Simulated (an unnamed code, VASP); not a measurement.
# TlI3 in two plane-wave programs

Aim: how closely do two programs agree when they are given the same cell, functional and k mesh? The cell is generated by rule, not measured, and may not be a known phase. The cell is taken from a series of runs on this material, whose earlier steps may have relaxed, scaled, displaced or heated it; both programs get it as it stands.

Program: the unnamed code. Level of theory: plane waves, with VASP 6.6.1 beside it; LDA. Results are calculated unless marked as measured.

The structure was built from a prototype and need not be the compound's stable phase.

## Step 1: Starting point

It takes space group Pm-3m (No. 221, cubic). Conventional cell: a = 5.783 Å, b = 5.783 Å, c = 5.783 Å, α = 90.00°, β = 90.00°, γ = 90.00°. Tl has 6 I at 2.89 Å nearest. I has 2 Tl at 2.89 Å nearest. Farther neighbours and most contacts between anions are not listed.

Coordinates:

```xyz
4
Lattice="5.7830 0.0000 0.0000 0.0000 5.7830 0.0000 0.0000 0.0000 5.7830" Properties=species:S:1:pos:R:3 pbc="T T T"
Tl    0.0000    0.0000    0.0000
I     2.8915    0.0000    0.0000
I     0.0000    2.8915    0.0000
I     0.0000    0.0000    2.8915
```

## Step 2: VASP: zone-centre phonons, LDA

Second derivatives magnify differences that forces hide, and they need a tight electronic threshold.

Lines of VASP's logs that name or quote its potential files are left out.

File INCAR:

```
SYSTEM = TlI3
PREC = Accurate
ENCUT = 500
EDIFF = 1E-08
NELM = 120
ISMEAR = 1
SIGMA = 0.27211
LREAL = .FALSE.
ALGO = Normal
GGA = PW92
NBANDS = 23
LORBIT = 11
LWAVE = .FALSE.
LCHARG = .FALSE.
ISIF = 2
IBRION = 8
LASPH = .TRUE.
GGA_COMPAT = .FALSE.
KPAR = 2
```

File POSCAR:

```
TlI3
1.0
    5.7829632493      0.0000000000      0.0000000000
    0.0000000000      5.7829632493      0.0000000000
    0.0000000000      0.0000000000      5.7829632493
Tl I
1 3
Direct
    0.0000000000      0.0000000000      0.0000000000
    0.5000000000      0.0000000000      0.0000000000
    0.0000000000      0.5000000000      0.0000000000
    0.0000000000      0.0000000000      0.5000000000
```

File KPOINTS:

```
Automatic mesh
0
Gamma
6 6 6
0 0 0
```

Potentials, in the order of the species: Tl_d and I (LDA family, release 64).

The run is started by

```sh
$ mpirun -np 2 vasp_std
```

The program printed:

```text
[banner, memory and clock lines left out]
running    2 mpi-ranks, on    1 nodes
 distrk:  each k-point on    1 cores,    2 groups
 distr:  one band on    1 cores,    1 groups

 POSCAR found type information on POSCAR TlI
 POSCAR found :  2 types and       4 ions
|                                                                             |
|               ----> ADVICE to this user running VASP <----                  |
|                                                                             |
|     You enforced a specific xc type in the INCAR file but a different       |
|     [... a line on the potential file left out ...]
|     I HOPE YOU KNOW WHAT YOU ARE DOING!                                     |
|                                                                             |

 LDA part: xc-table for (Slater(with rela. corr.)+PW92), standard interpolation
 POSCAR, INCAR and KPOINTS ok, starting setup
 FFT: planning ... GRIDC
 FFT: planning ... GRID_SOFT
 FFT: planning ... GRID
 WAVECAR not read
 entering main loop
       N       E                     dE             d eps       ncg     rms          rms(c)
DAV:   1     0.198918439622E+03    0.19892E+03   -0.13583E+04   920   0.116E+03
DAV:   2     0.443182704412E+01   -0.19449E+03   -0.18666E+03  1175   0.222E+02
DAV:   3    -0.895842711707E+01   -0.13390E+02   -0.13258E+02  1074   0.562E+01
DAV:   4    -0.928433593532E+01   -0.32591E+00   -0.32571E+00  1269   0.985E+00
DAV:   5    -0.928942701929E+01   -0.50911E-02   -0.50909E-02  1185   0.130E+00    0.945E+00
DAV:   6    -0.897452829394E+01    0.31490E+00   -0.47642E-01  1116   0.583E+00    0.702E+00
DAV:   7    -0.893825242094E+01    0.36276E-01   -0.35138E-01  1102   0.453E+00    0.148E+00
DAV:   8    -0.892667723862E+01    0.11575E-01   -0.98256E-02  1081   0.299E+00    0.574E-01
DAV:   9    -0.892676935071E+01   -0.92112E-04   -0.90773E-03  1095   0.100E+00    0.165E-01
DAV:  10    -0.892636166784E+01    0.40768E-03   -0.12687E-03  1130   0.328E-01    0.706E-02
DAV:  11    -0.892637025091E+01   -0.85831E-05   -0.44250E-04  1138   0.148E-01    0.500E-02
DAV:  12    -0.892637163002E+01   -0.13791E-05   -0.47287E-05  1103   0.396E-02    0.177E-02
DAV:  13    -0.892637648397E+01   -0.48540E-05   -0.45390E-06  1046   0.110E-02    0.133E-02
DAV:  14    -0.892637584506E+01    0.63891E-06   -0.13223E-06  1151   0.105E-02    0.118E-02
DAV:  15    -0.892637622354E+01   -0.37848E-06   -0.95587E-07  1011   0.635E-03    0.535E-03
DAV:  16    -0.892637618721E+01    0.36331E-07   -0.32608E-07  1173   0.501E-03    0.211E-03
DAV:  17    -0.892637620402E+01   -0.16809E-07   -0.57838E-08  1032   0.114E-03    0.198E-03
DAV:  18    -0.892637619946E+01    0.45566E-08   -0.66659E-09   852   0.740E-04
   1 F= -.89263762E+01 E0= -.89273199E+01  d E =0.283098E-02
 Linear response reoptimize wavefunctions to high precision
DAV:   1    -0.892637619933E+01    0.12960E-09   -0.26499E-09   782   0.277E-04
DAV:   2    -0.892637619931E+01    0.21828E-10   -0.27068E-10   677   0.990E-05
 Linear response DOF=           3
 Linear response progress:
  Degree of freedom:   1/  3
       N       E                     dE             d eps       ncg     rms          rms(c)
RMM:   1    -0.347180384070E+00   -0.34718E+00   -0.19023E-01  3025   0.347E+00
RMM:   2    -0.346383157129E+00    0.79723E-03   -0.48587E-03  2848   0.456E-01    0.152E-01
RMM:   3    -0.346110079699E+00    0.27308E-03   -0.13425E-04  3178   0.753E-02    0.893E-02
RMM:   4    -0.345733640250E+00    0.37644E-03   -0.17945E-05  3225   0.242E-02    0.646E-03
RMM:   5    -0.345740357388E+00   -0.67171E-05   -0.94820E-07  3373   0.495E-03    0.302E-03
RMM:   6    -0.345764397402E+00   -0.24040E-04   -0.81299E-08  3243   0.147E-03    0.102E-03
RMM:   7    -0.345769203158E+00   -0.48058E-05   -0.16296E-08  3384   0.452E-04    0.282E-04
RMM:   8    -0.345769561387E+00   -0.35823E-06   -0.80938E-09  3239   0.259E-04    0.627E-05
RMM:   9    -0.345768864110E+00    0.69728E-06   -0.20548E-08  3337   0.878E-05    0.225E-05
RMM:  10    -0.345769003075E+00   -0.13896E-06   -0.11613E-08  3251   0.593E-05    0.922E-06
RMM:  11    -0.345768908073E+00    0.95002E-07   -0.66186E-09  3421   0.337E-05    0.329E-06
RMM:  12    -0.345768940735E+00   -0.32662E-07   -0.39162E-09  3140   0.261E-05    0.897E-07
RMM:  13    -0.345768948012E+00   -0.72773E-08   -0.16035E-09  2412   0.244E-05    0.289E-07
 first order change of Fermi-energy   0.77984E-04
 force on displaced ion       1 direction 1 :  -3.195   0.000  -0.000
 Linear response progress:
  Degree of freedom:   2/  3
       N       E                     dE             d eps       ncg     rms          rms(c)
RMM:   1    -0.896505034458E-01   -0.89651E-01    0.69532E-02  3906   0.993E-01
RMM:   2    -0.883045885753E-01    0.13459E-02   -0.26098E-03  2908   0.233E-01    0.155E-01
RMM:   3    -0.884756189314E-01   -0.17103E-03   -0.31745E-04  2891   0.688E-02    0.101E-01
RMM:   4    -0.886460959900E-01   -0.17048E-03   -0.66351E-05  2961   0.297E-02    0.131E-02
RMM:   5    -0.886325032328E-01    0.13593E-04   -0.41524E-06  3089   0.958E-03    0.410E-03
RMM:   6    -0.886312685423E-01    0.12347E-05   -0.20454E-07  3170   0.240E-03    0.630E-04
RMM:   7    -0.886311188290E-01    0.14971E-06   -0.50704E-09  3198   0.530E-04    0.220E-04
RMM:   8    -0.886304284831E-01    0.69035E-06   -0.79424E-09  3145   0.171E-04    0.828E-05
RMM:   9    -0.886304417479E-01   -0.13265E-07   -0.11475E-08  3183   0.586E-05    0.484E-05
RMM:  10    -0.886305207585E-01   -0.79011E-07   -0.13714E-08  3270   0.290E-05    0.115E-05
RMM:  11    -0.886305533154E-01   -0.32557E-07   -0.10612E-08  3020   0.210E-05    0.814E-06
RMM:  12    -0.886305423875E-01    0.10928E-07   -0.13508E-08  2774   0.151E-05    0.392E-06
RMM:  13    -0.886305323362E-01    0.10051E-07   -0.16234E-09  2213   0.143E-05    0.134E-06
RMM:  14    -0.886305342810E-01   -0.19449E-08   -0.50364E-09  1722   0.139E-05    0.430E-07
 first order change of Fermi-energy  -0.33132E-03
 force on displaced ion       2 direction 1 :  -6.293   0.000  -0.000
 Linear response progress:
  Degree of freedom:   3/  3
       N       E                     dE             d eps       ncg     rms          rms(c)
RMM:   1    -0.915374528262E-01   -0.91537E-01    0.36031E-02  6071   0.920E-01
RMM:   2    -0.906556486244E-01    0.88180E-03   -0.22346E-03  4769   0.218E-01    0.505E-02
RMM:   3    -0.907250100366E-01   -0.69361E-04   -0.10365E-04  4926   0.443E-02    0.162E-02
RMM:   4    -0.907502067767E-01   -0.25197E-04   -0.58827E-06  5054   0.116E-02    0.574E-03
RMM:   5    -0.907709291724E-01   -0.20722E-04   -0.80408E-07  5061   0.436E-03    0.131E-03
RMM:   6    -0.907709777540E-01   -0.48582E-07    0.47840E-09  5120   0.920E-04    0.555E-04
RMM:   7    -0.907702281360E-01    0.74962E-06   -0.82750E-09  4885   0.280E-04    0.968E-05
RMM:   8    -0.907699175268E-01    0.31061E-06   -0.41213E-09  5095   0.104E-04    0.752E-05
RMM:   9    -0.907700797605E-01   -0.16223E-06   -0.16894E-08  5047   0.572E-05    0.205E-05
RMM:  10    -0.907700971049E-01   -0.17344E-07   -0.37877E-08  5096   0.283E-05    0.131E-05
RMM:  11    -0.907700946006E-01    0.25043E-08    0.94562E-09  5225   0.163E-05    0.319E-06
 first order change of Fermi-energy   0.79792E-04
 force on displaced ion       2 direction 2 :   0.000   0.406   0.000
 Linear response finished
```

OUTCAR, selected parts (step 2):

```text
ion  position               nearest neighbor table
   1  0.000  0.000  0.000-   2 2.89   3 2.89   4 2.89   4 2.89   3 2.89   2 2.89
   2  0.500  0.000  0.000-   1 2.89   1 2.89
   3  0.000  0.500  0.000-   1 2.89   1 2.89
   4  0.000  0.000  0.500-   1 2.89   1 2.89

  LATTYP: Found a simple cubic cell.
 ALAT       =     5.7829632493

 Subroutine GETGRP returns: Found 48 space group operations
 (whereof 48 operations were pure point group operations)

The static configuration has the point symmetry O_h .

 Found     20 irreducible k-points:

   k-points           NKPTS =     20   k-points in BZ     NKDIM =     20   number of bands    NBANDS=     23

   dimension x,y,z NGX =    42 NGY =   42 NGZ =   42
   dimension x,y,z NGXF=    84 NGYF=   84 NGZF=   84

   ENCUT  =  500.0 eV  36.75 Ry    6.06 a.u.  10.54 10.54 10.54*2*pi/ulx,y,z

   NELECT =      34.0000    total number of electrons

 k-points in reciprocal lattice and weights: Automatic mesh
   0.00000000  0.00000000  0.00000000       0.005
   0.16666667  0.00000000  0.00000000       0.028
   0.33333333  0.00000000  0.00000000       0.028
   0.50000000  0.00000000  0.00000000       0.014
   0.16666667  0.16666667  0.00000000       0.056
   0.33333333  0.16666667  0.00000000       0.111
   0.50000000  0.16666667  0.00000000       0.056
   0.33333333  0.33333333  0.00000000       0.056
   0.50000000  0.33333333  0.00000000       0.056
[...]
0.50000000  0.50000000  0.33333333       0.028
   0.50000000  0.50000000  0.50000000       0.005

 average (electrostatic) potential at core
       1 -88.5511       2 -94.7638       3 -94.7638       4 -94.7638

  Total        1.5406228      1.5406228      1.5406228      0.0000000      0.0000000     -0.0000000
  in kB       12.7630833     12.7630833     12.7630833      0.0000000      0.0000000     -0.0000000
  external PRESSURE =      12.7630833 kB  Pullay stress =       0.0000000 kB

  energy-cutoff  :      500.00
  volume of cell :      193.40
      direct lattice vectors                 reciprocal lattice vectors
     5.782963249  0.000000000  0.000000000     0.172921728  0.000000000  0.000000000
     0.000000000  5.782963249  0.000000000     0.000000000  0.172921728  0.000000000
     0.000000000  0.000000000  5.782963249     0.000000000  0.000000000  0.172921728

 POSITION                                       TOTAL-FORCE (eV/Angst)
 -----------------------------------------------------------------------------------
      0.00000      0.00000      0.00000         0.000000      0.000000      0.000000
      2.89148      0.00000      0.00000         0.000000      0.000000      0.000000
      0.00000      2.89148      0.00000         0.000000      0.000000      0.000000
      0.00000      0.00000      2.89148         0.000000      0.000000      0.000000
 -----------------------------------------------------------------------------------
    total drift:                               -0.000000     -0.000000     -0.000000

 Eigenvectors and eigenvalues of the dynamical matrix
 ----------------------------------------------------

   1 f  =    4.140705 THz    26.016815 2PiTHz  138.119040 cm-1    17.124571 meV
             X         Y         Z           dx          dy          dz
      0.000000  0.000000  0.000000    -0.000000    0.000000   -0.517106
      2.891482  0.000000  0.000000     0.000000    0.000000   -0.094197
      0.000000  2.891482  0.000000    -0.000000   -0.000000   -0.094197
      0.000000  0.000000  2.891482    -0.000000    0.000000    0.845491

   2 f  =    4.140705 THz    26.016815 2PiTHz  138.119040 cm-1    17.124571 meV
             X         Y         Z           dx          dy          dz
      0.000000  0.000000  0.000000     0.517097    0.003191    0.000000
      2.891482  0.000000  0.000000    -0.845475    0.000581   -0.000000
      0.000000  2.891482  0.000000     0.094195   -0.005218    0.000000
      0.000000  0.000000  2.891482     0.094195    0.000581    0.000000

   3 f  =    4.140705 THz    26.016815 2PiTHz  138.119040 cm-1    17.124571 meV
             X         Y         Z           dx          dy          dz
      0.000000  0.000000  0.000000    -0.003191    0.517097   -0.000000
      2.891482  0.000000  0.000000     0.005218    0.094195   -0.000000
      0.000000  2.891482  0.000000    -0.000581   -0.845475   -0.000000
      0.000000  0.000000  2.891482    -0.000581    0.094195   -0.000000

   4 f  =    0.004536 THz     0.028502 2PiTHz    0.151314 cm-1     0.018760 meV
             X         Y         Z           dx          dy          dz
      0.000000  0.000000  0.000000     0.053270   -0.584516   -0.050496
      2.891482  0.000000  0.000000     0.042001   -0.463909   -0.040077
      0.000000  2.891482  0.000000     0.042278   -0.460862   -0.040077
      0.000000  0.000000  2.891482     0.042278   -0.463909   -0.039814

   5 f  =    0.004536 THz     0.028502 2PiTHz    0.151314 cm-1     0.018760 meV
             X         Y         Z           dx          dy          dz
      0.000000  0.000000  0.000000     0.586670    0.053521   -0.000636
      2.891482  0.000000  0.000000     0.462560    0.042478   -0.000505
      0.000000  2.891482  0.000000     0.465618    0.042199   -0.000505
      0.000000  0.000000  2.891482     0.465618    0.042478   -0.000501

   6 f  =    0.004536 THz     0.028502 2PiTHz    0.151314 cm-1     0.018760 meV
             X         Y         Z           dx          dy          dz
      0.000000  0.000000  0.000000     0.005219   -0.050230    0.586938
      2.891482  0.000000  0.000000     0.004115   -0.039866    0.465831
      0.000000  2.891482  0.000000     0.004142   -0.039604    0.465831
      0.000000  0.000000  2.891482     0.004142   -0.039866    0.462772

   7 f/i=    0.887179 THz     5.574312 2PiTHz   29.593114 cm-1     3.669077 meV
             X         Y         Z           dx          dy          dz
      0.000000  0.000000  0.000000    -0.000000   -0.000000    0.000000
      2.891482  0.000000  0.000000    -0.000000   -0.689229    0.013007
      0.000000  2.891482  0.000000     0.157460   -0.000000   -0.013007
      0.000000  0.000000  2.891482    -0.157460    0.689229    0.000000

   8 f/i=    0.887179 THz     5.574312 2PiTHz   29.593114 cm-1     3.669077 meV
             X         Y         Z           dx          dy          dz
      0.000000  0.000000  0.000000    -0.000000   -0.000000   -0.000000
      2.891482  0.000000  0.000000    -0.000000    0.157987    0.049089
      0.000000  2.891482  0.000000     0.687481    0.000000   -0.049089
      0.000000  0.000000  2.891482    -0.687481   -0.157987    0.000000

   9 f/i=    0.887179 THz     5.574312 2PiTHz   29.593114 cm-1     3.669077 meV
             X         Y         Z           dx          dy          dz
      0.000000  0.000000  0.000000    -0.000000   -0.000000   -0.000000
      2.891482  0.000000  0.000000    -0.000000    0.001715    0.705281
      0.000000  2.891482  0.000000    -0.050754   -0.000000   -0.705281
      0.000000  0.000000  2.891482     0.050754   -0.001715   -0.000000

  10 f/i=    1.407433 THz     8.843160 2PiTHz   46.946899 cm-1     5.820671 meV
             X         Y         Z           dx          dy          dz
      0.000000  0.000000  0.000000    -0.046026   -0.262292   -0.560927
      2.891482  0.000000  0.000000    -0.019527    0.220517    0.471589
      0.000000  2.891482  0.000000     0.038695   -0.111283    0.471589
      0.000000  0.000000  2.891482     0.038695    0.220517   -0.237985

  11 f/i=    1.407433 THz     8.843160 2PiTHz   46.946899 cm-1     5.820671 meV
             X         Y         Z           dx          dy          dz
      0.000000  0.000000  0.000000    -0.059443   -0.558005    0.265803
      2.891482  0.000000  0.000000    -0.025220    0.469133   -0.223469
      0.000000  2.891482  0.000000     0.049976   -0.236745   -0.223469
      0.000000  0.000000  2.891482     0.049976    0.469133    0.112773

  12 f/i=    1.407433 THz     8.843160 2PiTHz   46.946899 cm-1     5.820671 meV
             X         Y         Z           dx          dy          dz
      0.000000  0.000000  0.000000     0.616362   -0.073402   -0.016251
      2.891482  0.000000  0.000000     0.261505    0.061711    0.013663
      0.000000  2.891482  0.000000    -0.518196   -0.031142    0.013663
      0.000000  0.000000  2.891482    -0.518196    0.061711   -0.006895

 ELASTIC MODULI CONTR FROM IONIC RELAXATION (kBar)
 Direction    XX          YY          ZZ          XY          YZ          ZX
 --------------------------------------------------------------------------------
 XX           0.0000      0.0000      0.0000      0.0000      0.0000      0.0000
 YY           0.0000      0.0000      0.0000      0.0000      0.0000      0.0000
 ZZ           0.0000      0.0000      0.0000      0.0000      0.0000      0.0000
 XY           0.0000      0.0000      0.0000      0.0000      0.0000      0.0000
 YZ           0.0000      0.0000      0.0000      0.0000      0.0000      0.0000
 ZX           0.0000      0.0000      0.0000      0.0000      0.0000      0.0000
 --------------------------------------------------------------------------------
```

(Continued in part 2 of 2.)

[Lines on the potential files, build, host, timing and source positions are cut from VASP's logs without a mark.]

[Logs are printed without paths, hosts, clocks, repeated set-up lines and the standing remarks that a program may print on its own settings, such as how far it seeks lower states.]

[Hosts, paths, dates, database ids (printed as entryN), source tags and the programs' standing remarks are cut or masked in the printed files.]

[VASP runs that did not converge can be left out without a line of their own.]
